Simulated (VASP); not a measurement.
# Mg16S15 (a cell with a defect) (V_S) in VASP: a series of runs

Runs on Mg16S15 (a cell with a defect) (V_S). Level: r2SCANh. Tasks: single point.

Everything below comes from runs of VASP 6.6.1. Logs are shortened: lines on timing, memory, paths and dates and some standing lists are left out, and cuts for length are marked.

## 1. The cell of the first run

The cell holds a defect, 31 atoms: a = 9.807 Å, b = 9.807 Å, c = 9.807 Å, α = 109.47°, β = 109.47°, γ = 109.47°.

## 2. Single point, r2SCANh

Input file POSCAR:

```
Mg16S15
1.0
   -5.6619532675      5.6619532675     -5.6619532675
    5.6619532675      5.6619532675      5.6619532675
    5.6619532675     -5.6619532675     -5.6619532675
Mg S
16 15
Direct
   -0.0009768612     -0.0012865278     -0.0018354692
   -0.0010145283      0.2478069325      0.7489636850
    0.0018509259      0.5000852965      0.4995373321
    0.0018255724      0.7492364952      0.2503983202
    0.2481578530     -0.0013268985      0.7489741321
    0.2512823175      0.2509505028      0.5026412907
    0.2684669167      0.5001072354      0.2503976864
    0.2512705834      0.7523344132      0.0012296176
    0.5003875129      0.0014835557      0.4995265950
    0.5003986449      0.2680253327      0.2503728214
    0.5004379295      0.5000852549      0.0182487400
    0.5004261004      0.7492489672      0.7517898837
    0.7495910014      0.0015243281      0.2504159479
    0.7527044605      0.2509322659      0.0012433715
    0.7495824730      0.5000994415      0.7517848405
    0.7324510372      0.7321351430      0.4824432420
    0.0004251977      0.0000921861      0.2504130601
    0.0064414487      0.2532547441      0.0035368125
    0.0004262271      0.5000744222      0.7503747530
   -0.0055893111      0.7472190707      0.4975392590
    0.2535479365      0.0060671844      0.0035152392
    0.2535408835      0.2532119034      0.7563553739
    0.2532840176      0.5000987211      0.4972378547
    0.2532572818      0.7469408659      0.2503742591
    0.5004256729      0.0001015775      0.7504053088
    0.5004229573      0.2529431337      0.4972506402
    0.5004518438      0.7469745223      0.0032533879
    0.7475409221     -0.0059074734      0.4975325226
    0.7472868162      0.2529534458      0.2503912088
    0.7472992249      0.5000753831      0.0032304190
    0.7475835245      0.7472626917      0.7444237038
```

Input file INCAR.step1:

```
SYSTEM = Mg16S15
PREC = Accurate
ENCUT = 520
EDIFF = 1E-5
ISMEAR = 0
SIGMA = 0.01
LREAL = Auto
LASPH = .TRUE.
NELM = 60
ALGO = Normal
ISIF = 2
LWAVE = .TRUE.
LCHARG = .FALSE.
NBANDS = 82
GGA = PE
LUSENCCL = .FALSE.
```

Input file INCAR.step2:

```
SYSTEM = Mg16S15
PREC = Accurate
ENCUT = 520
EDIFF = 1E-6
ISMEAR = 0
SIGMA = 0.01
LREAL = Auto
LASPH = .TRUE.
NELM = 60
ALGO = Normal
ISIF = 2
LWAVE = .FALSE.
LCHARG = .FALSE.
METAGGA = R2SCAN
LHFCALC = .TRUE.
AEXX = 0.1
LMIXTAU = .TRUE.
PRECFOCK = Fast
NBANDS = 82
ISTART = 1
LUSENCCL = .FALSE.
```

Input file KPOINTS:

```
regular mesh
0
G
  1 1 1
  0 0 0
```

Potentials or basis: VASP PAW PBE potentials, release 64 (Mg, S).

Started as:

```sh
$ cat potpaw_PBE.64/Mg/POTCAR potpaw_PBE.64/S/POTCAR > POTCAR
$ cp INCAR.step1 INCAR
$ mpirun -np 1 vasp_gam > vasp.out
$ cp INCAR.step2 INCAR
$ mpirun -np 1 vasp_gam > vasp.out
```

OUTCAR:

```text
SYSTEM = Mg16S15
   PREC = Accurate
   ENCUT = 520
   EDIFF = 1E-6
   ISMEAR = 0
   LREAL = Auto
   LASPH = .TRUE.
   NELM = 60
   ISIF = 2
   METAGGA = R2SCAN
   LHFCALC = .TRUE.
   AEXX = 0.1
   PRECFOCK = Fast
   ISTART = 1

 ion  position               nearest neighbor table
   1  0.999  0.999  0.998-  18 2.46  21 2.46  17 2.46  31 2.47
   2  0.999  0.248  0.749-  18 2.46  22 2.46  19 2.46  28 2.47
   3  0.002  0.500  0.500-  20 2.46  29 2.46  19 2.46  23 2.47
   4  0.002  0.749  0.250-  30 2.46  20 2.46  17 2.46  24 2.47
   5  0.248  0.999  0.749-  21 2.46  22 2.46  25 2.46  20 2.47
   6  0.251  0.251  0.503-  26 2.46  23 2.46  17 2.46  22 2.47
   7  0.268  0.500  0.250-  23 2.47  24 2.47  18 2.47
   8  0.251  0.752  0.001-  24 2.46  27 2.46  19 2.46  21 2.47
   9  0.500  0.001  0.500-  24 2.46  28 2.46  25 2.46  26 2.47
  10  0.500  0.268  0.250-  21 2.47  26 2.47  29 2.47
  11  0.500  0.500  0.018-  30 2.47  27 2.47  22 2.47
  12  0.500  0.749  0.752-  31 2.46  23 2.46  25 2.46  27 2.47
  13  0.750  0.002  0.250-  28 2.46  27 2.46  17 2.46  29 2.47
  14  0.753  0.251  0.001-  29 2.46  30 2.46  25 2.46  18 2.47
  15  0.750  0.500  0.752-  31 2.46  26 2.46  19 2.46  30 2.47
  16  0.732  0.732  0.482-  31 2.47  28 2.47  20 2.47
  17  0.000  0.000  0.250-  13 2.46   6 2.46   4 2.46   1 2.46
  18  0.006  0.253  0.004-   2 2.46   1 2.46  14 2.47   7 2.47
  19  0.000  0.500  0.750-   3 2.46   2 2.46   8 2.46  15 2.46
  20  0.994  0.747  0.498-   3 2.46   4 2.46   5 2.47  16 2.47
  21  0.254  0.006  0.004-   5 2.46   1 2.46   8 2.47  10 2.47
  22  0.254  0.253  0.756-   5 2.46   2 2.46   6 2.47  11 2.47
  23  0.253  0.500  0.497-  12 2.46   6 2.46   3 2.47   7 2.47
  24  0.253  0.747  0.250-   9 2.46   8 2.46   4 2.47   7 2.47
  25  0.500  0.000  0.750-  12 2.46   5 2.46  14 2.46   9 2.46
  26  0.500  0.253  0.497-   6 2.46  15 2.46   9 2.47  10 2.47
  27  0.500  0.747  0.003-  13 2.46   8 2.46  12 2.47  11 2.47
  28  0.748  0.994  0.498-  13 2.46   9 2.46   2 2.47  16 2.47
  29  0.747  0.253  0.250-  14 2.46   3 2.46  13 2.47  10 2.47
  30  0.747  0.500  0.003-  14 2.46   4 2.46  15 2.47  11 2.47
  31  0.748  0.747  0.744-  12 2.46  15 2.46   1 2.47  16 2.47

  LATTYP: Found a body centered cubic cell.
 ALAT       =    11.3239065350

  Lattice vectors:

 A1 = (  -5.6619532675,   5.6619532675,  -5.6619532675)
 A2 = (   5.6619532675,   5.6619532675,   5.6619532675)
 A3 = (   5.6619532675,  -5.6619532675,  -5.6619532675)

Analysis of symmetry for initial positions (statically):
=====================================================================
 Subroutine PRICEL returns:
 Original cell was already a primitive cell.

 Routine SETGRP: Setting up the symmetry group for a
 body centered cubic supercell.

 Subroutine GETGRP returns: Found  1 space group operations
 (whereof  1 operations were pure point group operations)
 out of a pool of 48 trial point group operations.

The static configuration has the point symmetry C_1 .

Analysis of symmetry for dynamics (positions and initial velocities):
=====================================================================
 Subroutine PRICEL returns:
 Original cell was already a primitive cell.

 Routine SETGRP: Setting up the symmetry group for a
 body centered cubic supercell.

 Subroutine GETGRP returns: Found  1 space group operations
 (whereof  1 operations were pure point group operations)
 out of a pool of 48 trial point group operations.

The dynamic configuration has the point symmetry C_1 .

 Subroutine INISYM returns: Found  1 space group operations
 (whereof  1 operations are pure point group operations),
 and found     1 'primitive' translations

----------------------------------------------------------------------------------------

                                     Primitive cell

  volume of cell :     726.0371

  direct lattice vectors                    reciprocal lattice vectors
    -5.661953268  5.661953268 -5.661953268     0.000000000  0.088308747 -0.088308747
     5.661953268  5.661953268  5.661953268     0.088308747  0.088308747  0.000000000
     5.661953268 -5.661953268 -5.661953268     0.088308747  0.000000000 -0.088308747

  length of vectors
     9.806790729  9.806790729  9.806790729     0.124887428  0.124887428  0.124887428

  position of ions in fractional coordinates (direct lattice)
     0.999023139  0.998713472  0.998164531
     0.998985472  0.247806932  0.748963685
     0.001850926  0.500085297  0.499537332
     0.001825572  0.749236495  0.250398320
     0.248157853  0.998673102  0.748974132
     0.251282317  0.250950503  0.502641291
[... 23 lines left out ...]
     0.747299225  0.500075383  0.003230419
     0.747583525  0.747262692  0.744423704

  ion indices of the primitive-cell ions
   primitive index   ion index
                 1           1
                 2           2
                 3           3
                 4           4
                 5           5
                 6           6
[... 23 lines left out ...]
                30          30
                31          31

----------------------------------------------------------------------------------------

 KPOINTS: regular mesh

Automatic generation of k-mesh.
 Grid dimensions read from file:
 generate k-points for:    1    1    1

 Generating k-lattice:

  Cartesian coordinates                     Fractional coordinates (reciprocal lattice)
     0.000000000  0.088308747 -0.088308747     1.000000000  0.000000000  0.000000000
     0.088308747  0.088308747  0.000000000     0.000000000  1.000000000  0.000000000
     0.088308747  0.000000000 -0.088308747     0.000000000  0.000000000  1.000000000

  Length of vectors
     0.124887428  0.124887428  0.124887428

  Shift w.r.t. Gamma in fractional coordinates (k-lattice)
     0.000000000  0.000000000  0.000000000

 Subroutine IBZKPT returns following result:
 ===========================================

 Found      1 irreducible k-points:

 Following reciprocal coordinates:
            Coordinates               Weight
  0.000000  0.000000  0.000000      1.000000
   k-points           NKPTS =      1   k-points in BZ     NKDIM =      1   number of bands    NBANDS=     82
   number of dos      NEDOS =    301   number of ions     NIONS =     31
   total plane-waves  NPLWV = 512000
   dimension x,y,z NGX =    80 NGY =   80 NGZ =   80
   dimension x,y,z NGXF=   160 NGYF=  160 NGZF=  160
   ions per type =              16  15
   NGX,Y,Z   is equivalent  to a cutoff of  13.56, 13.56, 13.56 a.u.
   NGXF,Y,Z  is equivalent  to a cutoff of  27.12, 27.12, 27.12 a.u.
 SYSTEM =  Mg16S15
   PREC   = accura    normal or accurate (medium, high low for compatibility)
   ISTART =      1    job   : 0-new  1-cont  2-samecut
   ICHARG =      0    charge: 1-file 2-atom 10-const
   ISPIN  =      1    spin polarized calculation?
   LNONCOLLINEAR =      F non collinear calculations
   LSORBIT =      F    spin-orbit coupling
   LASPH  =      T    aspherical Exc in radial PAW
   ENCUT  =  520.0 eV  38.22 Ry    6.18 a.u.  18.23 18.23 18.23*2*pi/ulx,y,z
   NELM   =     60;   NELMIN=  2; NELMDL=  0     # of ELM steps
   EDIFF  = 0.1E-05   stopping-criterion for ELM
   LREAL  =      T    real-space projection
   EDIFFG = 0.1E-04   stopping-criterion for IOM
   NSW    =      0    number of steps for IOM
   IBRION =     -1    ionic relax: 0-MD 1-quasi-New 2-CG
   NFREE  =      0    steps in history (QN), initial steepest desc. (CG)
   ISIF   =      2    stress and relaxation
   ISYM   =      3    0-nonsym 1-usesym 2-fastsym
   POTIM  = 0.5000    time-step for ionic-motion
   TEBEG  =    0.0;   TEEND  =   0.0 temperature during run
   PSTRESS=    0.0 pullay stress
   NELECT =     122.0000    total number of electrons
   NUPDOWN=      -1.0000    fix difference up-down
   EMIN   =  10.00;   EMAX   =-10.00  energy-range for DOS
   EFERMI =   0.00;   METHOD = LEGACY
   ISMEAR =     0;   SIGMA  =   0.01  broadening in eV -4-tet -1-fermi 0-gaus
   EFERMI_NEDOS =   21; number of points for ismear=-14 and -15
   IALGO  =     38    algorithm
   IMIX   =      1    mixing-type and parameters
     AMIX     =   0.40;   BMIX     =  1.00
     AMIX_MAG =   1.60;   BMIX_MAG =  1.00
  volume/ion in A,a.u.               =      23.42       158.05
  Fermi-wavevector in a.u.,A,eV,Ry     =   0.903390  1.707159 11.103892  0.816113
  Thomas-Fermi vector in A             =   2.026709
   LORBIT       =      0    0 simple, 1 ext, 2 COOP (PROOUT), +10 PAW based schemes
   METAGGA = R2SCAN    functional components
   LHFCALC =     T    Hartree Fock is set to
   PRECFOCK=fast      Normal, Fast or Accurate (Low or Medium for compatibility)
   ENCUT4O =  -1.0   cutoff for four orbital integrals eV
   NKREDX  =     1    reduce k-point grid by
   NKREDY  =     1    reduce k-point grid by
   NKREDZ  =     1    reduce k-point grid by
   AEXX    =    0.1000 exact exchange contribution
   HFSCREEN=    0.0000 screening length (either q_TF or 0.3 A-1)
   HFSCREENC=   0.0000 screening length for correlation (either q_TF or 0.3 A-1)
   ENCUTFOCK=  -1.0 apply spherical cutoff to Coloumb kernel
   IVDW    =     0    specifies the selected vdW correction
   LEPSILON=     F    determine dielectric tensor
   LRPA    =     F    only Hartree local field effects (RPA)
 non-spin polarized calculation
 Gauss-broadening in eV      SIGMA  =   0.01
  energy-cutoff  :      520.00
  volume of cell :      726.04
 maximum number of plane-waves:      9739
 NGX is ok and might be reduce to    80
  NGX = 40; NGY = 40; NGZ = 40

 number of electron     122.0000000 magnetization

 Free energy of the ion-electron system (eV)
  ---------------------------------------------------
  ext. energy  EPLUGINS =         0.00000000
  ---------------------------------------------------
  free energy    TOTEN  =      -235.38157817 eV

  energy without entropy =     -235.38157817  energy(sigma->0) =     -235.38157817

 E-fermi :   1.6916     XC(G=0):  -7.9149

 val. band max:        1.6124338628   @ k =   0.0000   0.0000   0.0000
 cond. band min:       5.1053263402   @ k =   0.0000   0.0000   0.0000
 fundamental gap:      3.4928924775
 Fermi energy:         1.6915979597

 k-point     1 :       0.0000    0.0000    0.0000
  band No.  band energies     occupation
      1     -11.8859      2.00000
      2     -11.2554      2.00000
      3     -11.2553      2.00000
      4     -11.2552      2.00000
      5     -11.2348      2.00000
      6     -11.2347      2.00000
[... 65 lines left out ...]
     72       7.7865      0.00000
     73       7.7865      0.00000
 [bands above 73 left out]

------------------------ aborting loop because EDIFF is reached ----------------------------------------

  FORCE on cell =-STRESS in cart. coord.  units (eV):
  Direction    XX          YY          ZZ          XY          YZ          ZX
  --------------------------------------------------------------------------------------
  -------------------------------------------------------------------------------------
  Total       -6.4948426     -6.4949626     -6.5049722     -0.0015983      0.0031055      0.0002364
  in kB      -14.3324482    -14.3327129    -14.3548015     -0.0035271      0.0068530      0.0005217
  external PRESSURE =     -14.3399875 kB  Pullay stress =       0.0000000 kB

 VOLUME and BASIS-vectors are now :
 -----------------------------------------------------------------------------
  energy-cutoff  :      520.00
  volume of cell :      726.04
      direct lattice vectors                 reciprocal lattice vectors
    -5.661953268  5.661953268 -5.661953268     0.000000000  0.088308747 -0.088308747
     5.661953268  5.661953268  5.661953268     0.088308747  0.088308747  0.000000000
     5.661953268 -5.661953268 -5.661953268     0.088308747  0.000000000 -0.088308747

 POSITION                                       TOTAL-FORCE (eV/Angst)
 -----------------------------------------------------------------------------------
      5.64981      5.65953     -5.65331         0.000966      0.002595     -0.001894
     -0.01254      2.81868     -8.49374         0.001485      0.002271     -0.003103
      5.64934      0.01358     -0.00738         0.001359     -0.001176      0.002803
      5.64955      2.83473      2.81406         0.001102     -0.002448      0.001035
      8.49004      2.81884      0.00873         0.002737      0.001412     -0.001567
      2.84405     -0.00231     -2.84781        -0.000982      0.001796      0.001166
[... 23 lines left out ...]
     -1.38148      7.04429     -1.41806         0.001091     -0.000084     -0.003713
      4.21308      4.24886     -4.21671        -0.001236     -0.003340      0.000778
 -----------------------------------------------------------------------------------
    total drift:                               -0.001952     -0.002768      0.004868

  FREE ENERGIE OF THE ION-ELECTRON SYSTEM (eV)
  ---------------------------------------------------
  free  energy   TOTEN  =      -235.3815781659 eV

  energy  without entropy=     -235.3815781659  energy(sigma->0) =     -235.38157817
```

It took 4.8 min on 1 × NVIDIA H100 80GB with 1 thread of AMD EPYC 7R13 (Zen 3), shared host; peak memory 1.7 GiB.

Results:

```yaml
Free_energy: -235.3816 eV
Pressure: -1.4 GPa
Largest_force: 0.040 eV/Å
Band_gap_on_the_k_mesh: 3.49 eV
```

Forces on the atoms (eV/Å):
```
Mg   0.001  0.003 -0.002
Mg   0.001  0.002 -0.003
Mg   0.001 -0.001  0.003
Mg   0.001 -0.002  0.001
Mg   0.003  0.001 -0.002
Mg  -0.001  0.002  0.001
Mg   0.023 -0.023  0.023
Mg  -0.001 -0.001 -0.003
Mg  -0.002 -0.001 -0.002
Mg  -0.023 -0.022 -0.023
Mg  -0.022  0.021  0.022
Mg  -0.002  0.001  0.001
Mg  -0.002 -0.003 -0.001
Mg   0.003 -0.001  0.001
Mg  -0.001  0.001  0.002
Mg   0.023  0.023 -0.023
S   -0.001  0.000  0.003
S   -0.004  0.001 -0.002
S    0.000 -0.001  0.003
S   -0.003  0.000  0.001
S    0.002  0.001  0.003
S    0.001 -0.004 -0.002
S   -0.001  0.002 -0.005
S   -0.002  0.004 -0.002
S   -0.001  0.000  0.003
S    0.003  0.001  0.001
S    0.004 -0.002 -0.001
S   -0.001 -0.001  0.003
S    0.001  0.003  0.001
S    0.001  0.000 -0.004
S   -0.001 -0.003  0.001
```

Caveat: the k points lie up to 0.78 Å⁻¹ apart; the PAW data sets were made with another functional, which shifts forces and pressure a little.

(Part 1 of 2 ends here.)
